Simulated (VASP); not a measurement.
# Zr2P (P6/mmm) in VASP: further runs

Runs on Zr2P. Level: PBE. Tasks: single point, relaxation of cell and atoms.

All numbers are computed with VASP 6.6.1; they aren't measurements. Logs are shortened: lines on timing, memory, paths and dates and some standing lists are left out, and cuts for length are marked.

### Step 1. The cell of the first run

Symmetry: P6/mmm, No. 191, hexagonal system. The conventional cell has a = 4.738 Å, b = 4.738 Å, c = 2.858 Å, α = 90.00°, β = 90.00°, γ = 120.00°. Zr (site symmetry -6m2) has 5 Zr at 2.74 to 2.86 Å and 6 P at 3.09 Å within 3.6 Å. P (site symmetry 6/mmm) has 2 P at 2.86 Å and 12 Zr at 3.09 Å within 3.8 Å.

### Step 2. Single point, PBE

Input file INCAR:

```
PREC = Accurate
ENCUT = 500
EDIFF = 1E-6
ISMEAR = 0
SIGMA = 0.1
LREAL = F
LASPH = T
NELM = 120
ALGO = Normal
ISIF = 2
LWAVE = F
LCHARG = T
GGA = PE
LELF = T
LVHAR = T
NBANDS = 22
GGA_COMPAT = F
```

Input file KPOINTS:

```
Automatic mesh
0
Gamma
  6 6 4
```

Input file POSCAR:

```
Zr2P
1.0
    4.7377527767      0.0000000000      0.0000000000
   -2.3688763884      4.1030142615      0.0000000000
    0.0000000000      0.0000000000      2.8581078272
Zr P
2 1
Direct
    0.3333333333      0.6666666667      0.5000000000
    0.6666666667      0.3333333333      0.5000000000
    0.0000000000      0.0000000000      0.0000000000
```

Potentials or basis: VASP PAW PBE potentials, release 64 (Zr_sv, P).

Launch:

```bash
> cat potpaw_PBE.64/Zr_sv/POTCAR potpaw_PBE.64/P/POTCAR > POTCAR
> mpirun -np 1 vasp_std > vasp.out
```

OUTCAR:

```text
PREC = Accurate
   ENCUT = 500
   EDIFF = 1E-6
   ISMEAR = 0
   LREAL = F
   LASPH = T
   NELM = 120
   ISIF = 2
   GGA = PE

 ion  position               nearest neighbor table
   1  0.333  0.667  0.500-   2 2.74   2 2.74   2 2.74   3 3.09   3 3.09   3 3.09   3 3.09   3 3.09
                             3 3.09
   2  0.667  0.333  0.500-   1 2.74   1 2.74   1 2.74   3 3.09   3 3.09   3 3.09   3 3.09   3 3.09
                             3 3.09
   3  0.000  0.000  0.000-   1 3.09   2 3.09   1 3.09   2 3.09   2 3.09   2 3.09   1 3.09   1 3.09
                             2 3.09   2 3.09   1 3.09   1 3.09

  LATTYP: Found a hexagonal cell.
 ALAT       =     4.7377527767
 C/A-ratio  =     0.6032623402

  Lattice vectors:

 A1 = (   4.7377527767,   0.0000000000,   0.0000000000)
 A2 = (  -2.3688763884,   4.1030142615,   0.0000000000)
 A3 = (   0.0000000000,   0.0000000000,   2.8581078272)

Analysis of symmetry for initial positions (statically):
=====================================================================
 Subroutine PRICEL returns:
 Original cell was already a primitive cell.

 Routine SETGRP: Setting up the symmetry group for a
 hexagonal supercell.

 Subroutine GETGRP returns: Found 24 space group operations
 (whereof 24 operations were pure point group operations)
 out of a pool of 24 trial point group operations.

The static configuration has the point symmetry D_6h.

Analysis of symmetry for dynamics (positions and initial velocities):
=====================================================================
 Subroutine PRICEL returns:
 Original cell was already a primitive cell.

 Routine SETGRP: Setting up the symmetry group for a
 hexagonal supercell.

 Subroutine GETGRP returns: Found 24 space group operations
 (whereof 24 operations were pure point group operations)
 out of a pool of 24 trial point group operations.

The dynamic configuration has the point symmetry D_6h.

 Subroutine INISYM returns: Found 24 space group operations
 (whereof 24 operations are pure point group operations),
 and found     1 'primitive' translations

----------------------------------------------------------------------------------------

                                     Primitive cell

  volume of cell :      55.5590

  direct lattice vectors                    reciprocal lattice vectors
     4.737752777  0.000000000  0.000000000     0.211070532  0.121861629  0.000000000
    -2.368876388  4.103014262  0.000000000     0.000000000  0.243723257  0.000000000
     0.000000000  0.000000000  2.858107827     0.000000000  0.000000000  0.349881831

  length of vectors
     4.737752777  4.737752777  2.858107827     0.243723257  0.243723257  0.349881831

  position of ions in fractional coordinates (direct lattice)
     0.333333333  0.666666667  0.500000000
     0.666666667  0.333333333  0.500000000
     0.000000000  0.000000000  0.000000000

  ion indices of the primitive-cell ions
   primitive index   ion index
                 1           1
                 2           2
                 3           3

----------------------------------------------------------------------------------------

 KPOINTS: Automatic mesh

Automatic generation of k-mesh.
 Grid dimensions read from file:
 generate k-points for:    6    6    4

 Generating k-lattice:

  Cartesian coordinates                     Fractional coordinates (reciprocal lattice)
     0.035178422  0.020310271  0.000000000     0.166666667  0.000000000  0.000000000
     0.000000000  0.040620543  0.000000000     0.000000000  0.166666667  0.000000000
     0.000000000  0.000000000  0.087470458     0.000000000  0.000000000  0.250000000

  Length of vectors
     0.040620543  0.040620543  0.087470458

  Shift w.r.t. Gamma in fractional coordinates (k-lattice)
     0.000000000  0.000000000  0.000000000

 Subroutine IBZKPT returns following result:
 ===========================================

 Found     21 irreducible k-points:

 Following reciprocal coordinates:
            Coordinates               Weight
  0.000000  0.000000  0.000000      1.000000
  0.166667  0.000000  0.000000      6.000000
  0.333333  0.000000  0.000000      6.000000
  0.500000  0.000000  0.000000      3.000000
  0.166667  0.166667  0.000000      6.000000
  0.333333  0.166667  0.000000     12.000000
[... 13 lines left out ...]
  0.333333  0.166667  0.500000     12.000000
  0.333333  0.333333  0.500000      2.000000
   k-points           NKPTS =     21   k-points in BZ     NKDIM =     21   number of bands    NBANDS=     22
   number of dos      NEDOS =    301   number of ions     NIONS =      3
   total plane-waves  NPLWV =  31104
   dimension x,y,z NGX =    36 NGY =   36 NGZ =   24
   dimension x,y,z NGXF=    72 NGYF=   72 NGZF=   48
   ions per type =               2   1
   NGX,Y,Z   is equivalent  to a cutoff of  12.63, 12.63, 13.96 a.u.
   NGXF,Y,Z  is equivalent  to a cutoff of  25.26, 25.26, 27.92 a.u.
 SYSTEM =  unknown system
   PREC   = accura    normal or accurate (medium, high low for compatibility)
   ISTART =      0    job   : 0-new  1-cont  2-samecut
   ICHARG =      2    charge: 1-file 2-atom 10-const
   ISPIN  =      1    spin polarized calculation?
   LNONCOLLINEAR =      F non collinear calculations
   LSORBIT =      F    spin-orbit coupling
   LASPH  =      T    aspherical Exc in radial PAW
   ENCUT  =  500.0 eV  36.75 Ry    6.06 a.u.   8.64  8.64  5.21*2*pi/ulx,y,z
   NELM   =    120;   NELMIN=  2; NELMDL= -5     # of ELM steps
   EDIFF  = 0.1E-05   stopping-criterion for ELM
   LREAL  =      F    real-space projection
   EDIFFG = 0.1E-04   stopping-criterion for IOM
   NSW    =      0    number of steps for IOM
   IBRION =     -1    ionic relax: 0-MD 1-quasi-New 2-CG
   NFREE  =      0    steps in history (QN), initial steepest desc. (CG)
   ISIF   =      2    stress and relaxation
   ISYM   =      2    0-nonsym 1-usesym 2-fastsym
   POTIM  = 0.5000    time-step for ionic-motion
   TEBEG  =    0.0;   TEEND  =   0.0 temperature during run
   PSTRESS=    0.0 pullay stress
   NELECT =      29.0000    total number of electrons
   NUPDOWN=      -1.0000    fix difference up-down
   EMIN   =  10.00;   EMAX   =-10.00  energy-range for DOS
   EFERMI =   0.00;   METHOD = LEGACY
   ISMEAR =     0;   SIGMA  =   0.10  broadening in eV -4-tet -1-fermi 0-gaus
   EFERMI_NEDOS =   21; number of points for ismear=-14 and -15
   IALGO  =     38    algorithm
   IMIX   =      4    mixing-type and parameters
     AMIX     =   0.40;   BMIX     =  1.00
     AMIX_MAG =   1.60;   BMIX_MAG =  1.00
  volume/ion in A,a.u.               =      18.52       124.98
  Fermi-wavevector in a.u.,A,eV,Ry     =   1.318124  2.490893 23.639442  1.737450
  Thomas-Fermi vector in A             =   2.448116
   LORBIT       =      0    0 simple, 1 ext, 2 COOP (PROOUT), +10 PAW based schemes
   GGA     = PE    functional components
   LHFCALC =     F    Hartree Fock is set to
   AEXX    =    0.0000 exact exchange contribution
   IVDW    =     0    specifies the selected vdW correction
   LEPSILON=     F    determine dielectric tensor
   LRPA    =     F    only Hartree local field effects (RPA)
 non-spin polarized calculation
 Gauss-broadening in eV      SIGMA  =   0.10
  energy-cutoff  :      500.00
  volume of cell :       55.56
 maximum number of plane-waves:      1436
 NGX is ok and might be reduce to    36
   NGX = 17   NGY = 17   NGZ = 11

 number of electron      28.9999999 magnetization

 Free energy of the ion-electron system (eV)
  ---------------------------------------------------
  ext. energy  EPLUGINS =         0.00000000
  ---------------------------------------------------
  free energy    TOTEN  =       -21.81851620 eV

  energy without entropy =      -21.80257440  energy(sigma->0) =      -21.81054530

 E-fermi :  10.4925     XC(G=0): -11.5834

 val. band max:       10.4879079033   @ k =   0.3333   0.3333   0.2500
 cond. band min:      10.5339255846   @ k =   0.0000   0.0000   0.5000
 fundamental gap:      0.0460176813
 Fermi energy:        10.4925140299

 k-point     1 :       0.0000    0.0000    0.0000
  band No.  band energies     occupation
      1     -38.4457      2.00000
      2     -38.0355      2.00000
      3     -17.0209      2.00000
      4     -17.0209      2.00000
      5     -15.8517      2.00000
      6     -15.7631      2.00000
[... 14 lines left out ...]
     21      15.0146      0.00000
     22      15.3241      0.00000

 k-point     2 :       0.1667    0.0000    0.0000
  band No.  band energies     occupation
      1     -38.4222      2.00000
      2     -38.0606      2.00000
      3     -17.0543      2.00000
      4     -16.9652      2.00000
      5     -15.8344      2.00000
      6     -15.8255      2.00000
[... 14 lines left out ...]
     21      14.5656      0.00000
     22      15.5222      0.00000

 k-point     3 :       0.3333    0.0000    0.0000
  band No.  band energies     occupation
      1     -38.3613      2.00000
      2     -38.1247      2.00000
      3     -17.1156      2.00000
      4     -16.8350      2.00000
      5     -15.9675      2.00000
      6     -15.7895      2.00000
[... 14 lines left out ...]
     21      14.6417      0.00000
     22      15.8756      0.00000

 k-point     4 :       0.5000    0.0000    0.0000
  band No.  band energies     occupation
      1     -38.3121      2.00000
      2     -38.1755      2.00000
      3     -17.1440      2.00000
      4     -16.7535      2.00000
      5     -16.0543      2.00000
      6     -15.7534      2.00000
[... 14 lines left out ...]
     21      14.8731      0.00000
     22      15.5109      0.00000

 k-point     5 :       0.1667    0.1667    0.0000
  band No.  band energies     occupation
      1     -38.3793      2.00000
      2     -38.1059      2.00000
      3     -17.1159      2.00000
      4     -16.8480      2.00000
      5     -15.9495      2.00000
      6     -15.8027      2.00000
[... 342 lines left out ...]
 k-point    19 :       0.1667    0.1667    0.5000
  band No.  band energies     occupation
      1     -38.2014      2.00000
      2     -37.9369      2.00000
      3     -17.2173      2.00000
      4     -16.9087      2.00000
      5     -16.9008      2.00000
      6     -16.6475      2.00000
[... 14 lines left out ...]
     21      15.3826      0.00000
     22      17.1552      0.00000

 k-point    20 :       0.3333    0.1667    0.5000
  band No.  band energies     occupation
      1     -38.1364      2.00000
      2     -38.0042      2.00000
      3     -17.1402      2.00000
      4     -16.9864      2.00000
      5     -16.9545      2.00000
      6     -16.4760      2.00000
[... 14 lines left out ...]
     21      14.2988      0.00000
     22      16.3120      0.00000

 k-point    21 :       0.3333    0.3333    0.5000
  band No.  band energies     occupation
      1     -38.0707      2.00000
      2     -38.0707      2.00000
      3     -17.0634      2.00000
      4     -17.0634      2.00000
      5     -16.9890      2.00000
      6     -16.2190      2.00000
[... 14 lines left out ...]
     21      13.4617      0.00000
     22      16.0984      0.00000

------------------------ aborting loop because EDIFF is reached ----------------------------------------

  FORCE on cell =-STRESS in cart. coord.  units (eV):
  Direction    XX          YY          ZZ          XY          YZ          ZX
  --------------------------------------------------------------------------------------
  -------------------------------------------------------------------------------------
  Total        0.0777930      0.0777930      0.0221667     -0.0000000      0.0000000     -0.0000000
  in kB        2.2433504      2.2433504      0.6392296     -0.0000000      0.0000000     -0.0000000
  external PRESSURE =       1.7086435 kB  Pullay stress =       0.0000000 kB

 VOLUME and BASIS-vectors are now :
 -----------------------------------------------------------------------------
  energy-cutoff  :      500.00
  volume of cell :       55.56
      direct lattice vectors                 reciprocal lattice vectors
     4.737752777  0.000000000  0.000000000     0.211070532  0.121861629  0.000000000
    -2.368876388  4.103014262  0.000000000     0.000000000  0.243723257  0.000000000
     0.000000000  0.000000000  2.858107827     0.000000000  0.000000000  0.349881831

 POSITION                                       TOTAL-FORCE (eV/Angst)
 -----------------------------------------------------------------------------------
     -0.00000      2.73534      1.42905        -0.000000      0.000000     -0.000000
      2.36888      1.36767      1.42905         0.000000      0.000000      0.000000
      0.00000      0.00000      0.00000         0.000000      0.000000      0.000000
 -----------------------------------------------------------------------------------
    total drift:                                0.000000     -0.000000     -0.000000

  FREE ENERGIE OF THE ION-ELECTRON SYSTEM (eV)
  ---------------------------------------------------
  free  energy   TOTEN  =       -21.8185161966 eV

  energy  without entropy=      -21.8025744017  energy(sigma->0) =      -21.81054530
```

Wall time 42 s (1 thread of Intel Xeon (Emerald Rapids), shared host); peak memory 0.18 GiB.

What came out:

| Quantity | Value |
| --- | --- |
| Free energy | -21.8185 eV |
| Pressure | 0.2 GPa |
| Band gap on the k mesh | zero (an odd number of electrons rules out a gap without spin polarisation) |

Caveat: the k points lie up to 0.55 Å⁻¹ apart, too coarse for converged energies and pressures of a metal.

(Continued in part 2 of 2.)

The gap in the log of VASP goes by the Fermi energy; the results here count the filled bands.